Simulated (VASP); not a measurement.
All values below come from LDA (Ceperley-Alder, Perdew-Zunger), VASP's LDA PAW potentials (set 64) (plane waves; VASP).

A VASP calculation is set up with these files.

**POSCAR**
```
Ni
1
    0.0000000000     1.6582564310     1.6582564310
    1.6582564310    -0.0000000000     1.6582564310
    1.6582564310     1.6582564310    -0.0000000000
Ni
1
Direct
  0.0000000000   0.0000000000   0.0000000000
```

File KPOINTS:
```
Automatic mesh
0
Gamma
19 19 19
0 0 0
```

INCAR:
```
! general
SYSTEM  = Ni
PREC    = Accurate
ENCUT   = 500   ! plane-wave cut-off (eV)
LREAL   = .FALSE.
LASPH   = .TRUE.   ! aspherical one-centre terms

! electronic loop
EDIFF   = 1E-6   ! SCF stop (eV)
NELM    = 100
ALGO    = Normal   ! blocked Davidson
LMAXMIX = 4

! smearing
ISMEAR  = 1
SIGMA   = 0.1   ! width (eV)

! spin
ISPIN   = 2   ! spin-polarised
MAGMOM  = 0.6

! ions
IBRION  = 2   ! conjugate gradients
NSW     = 40   ! most ionic steps
ISIF    = 3
EDIFFG  = -0.02   ! ionic stop
PSTRESS = 300   ! kbar

! output
LWAVE   = .FALSE.
LCHARG  = .FALSE.
LORBIT  = 10
```

POTCAR, in this order: Ni (LDA.64 set). Program: vasp_std.

Question: Predict the energy per atom (σ→0), cell moment, band gap (on the k-mesh).

Answer: 
```
Property                                                    Result
------------------------  ----------------------------------------
energy per atom (σ→0)                               -6503 meV/atom
cell moment                                                0.53 μB
band gap (on the k-mesh)  none (metal, semimetal or under 0.01 eV)
```

**OSZICAR**
```
...
DAV:   7    -0.653245953837E+01    0.20117E+00   -0.16772E+00  8384   0.217E+01    0.264E+00
DAV:   8    -0.650572313342E+01    0.26736E-01   -0.29268E-02 11169   0.195E+00    0.920E-01
DAV:   9    -0.650387977576E+01    0.18434E-02   -0.71042E-04 11495   0.256E-01    0.264E-01
DAV:  10    -0.650339091626E+01    0.48886E-03   -0.29431E-04 11095   0.147E-01    0.312E-02
DAV:  11    -0.650339291388E+01   -0.19976E-05   -0.72874E-06  9945   0.329E-02    0.168E-02
DAV:  12    -0.650339468469E+01   -0.17708E-05   -0.32896E-06  4679   0.188E-02    0.295E-03
DAV:  13    -0.650339470385E+01   -0.19162E-07   -0.19178E-07  4078   0.524E-03
   1 F= -.47957570E+01 E0= -.47958536E+01  d E =-.479576E+01  mag=     0.5283
```

The compound is Ni in the fcc structure. It was relaxed first under an external pressure of 30 GPa. F and E0 in the last line of OSZICAR include the pressure–volume term; the energy per atom in the table doesn't.
